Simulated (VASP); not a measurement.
VASP runs on MgPt₇ (space group Fm-3m) share one base input (PBEsol GGA, plane waves, VASP's PBE PAW potentials (set 64)) and change the settings named in each case.

INCAR:
```
ISIF  =  2   # forces and stress, cell fixed
ALGO  =  Normal   # blocked Davidson
ENCUT  =  300
GGA  =  PS   # PBEsol
EDIFF  =  1E-6   # SCF stop (eV)
PREC  =  Accurate
ISMEAR  =  0   # Gaussian
LREAL  =  .FALSE.
SIGMA  =  0.272   # width (eV)
NELM  =  100
LASPH  =  .TRUE.
LCHARG  =  .FALSE.
SYSTEM  =  MgPt7
LMAXMIX  =  6   # l cut-off of mixed one-centre charges
LWAVE  =  .FALSE.
```

KPOINTS:
```
K-points
0
G
 6 6 6
0 0 0
```

**POSCAR**
```
MgPt7
1
    0.0000000000     3.9365250000     3.9365250000
    3.9365250000     0.0000000000     3.9365250000
    3.9365250000     3.9365250000     0.0000000000
Mg Pt
1 7
Direct
  0.0000000000   0.0000000000   0.0000000000
  0.5000000000   0.0000000000   0.0000000000
  0.5000000000   0.0000000000   0.5000000000
  0.0000000000   0.5000000000   0.5000000000
  0.0000000000   0.5000000000   0.0000000000
  0.5000000000   0.5000000000   0.0000000000
  0.0000000000   0.0000000000   0.5000000000
  0.5000000000   0.5000000000   0.5000000000
```

POTCAR, in this order: Mg Pt (PBE.64 set). Program: vasp_std.

```
change                                                                                                                                                                                      E(σ→0) (eV/atom)  pressure (GPa)  −TS (eV)
------------------------------------------------------------------------------------------------------------------------------------------------------------------------------------------  ----------------  --------------  --------
base run                                                                                                                                                                                             -6.6291           -4.63   -0.3560
GGA removed, POTCAR Mg Pt (LDA.64 set)                                                                                                                                                               -7.1378               …         …
GGA_COMPAT = .FALSE., LNONCOLLINEAR = .TRUE., LSORBIT = .TRUE., MAGMOM = 0.0 0.0 0.0 0.0 0.0 0.0 0.0 0.0 0.0 0.0 0.0 0.0 0.0 0.0 0.0 0.0 0.0 0.0 0.0 0.0 0.0 0.0 0.0 0.0, program vasp_ncl           -6.9605           -4.43   -0.2928
KPOINTS 3×3×3 Γ-centred mesh                                                                                                                                                                         -6.7339           -6.64   -0.2240
```

Q: Fill in the missing entries.

A: 
- GGA removed, POTCAR Mg Pt (LDA.64 set), pressure (GPa): -9.09
- GGA removed, POTCAR Mg Pt (LDA.64 set), −TS (eV): -0.3530

Energies of different potentials or functionals have different zeros.  Unless said otherwise, spin-orbit coupling is left out, though it shifts the bands of the heavy elements here. At 300 eV the pressure can carry a Pulay error.

Left out are runs that ran out of time, are held back, or changed the cell or the kind of run, fixed moments of cells without a moment, rows past the twelfth, gaps on odd meshes, pressures of charged cells and columns that move by less than the noise.

The structure comes from a computed database's MgPt7 entry (Fm-3m); how it stands against other phases isn't given here. The cell was not relaxed at this level.
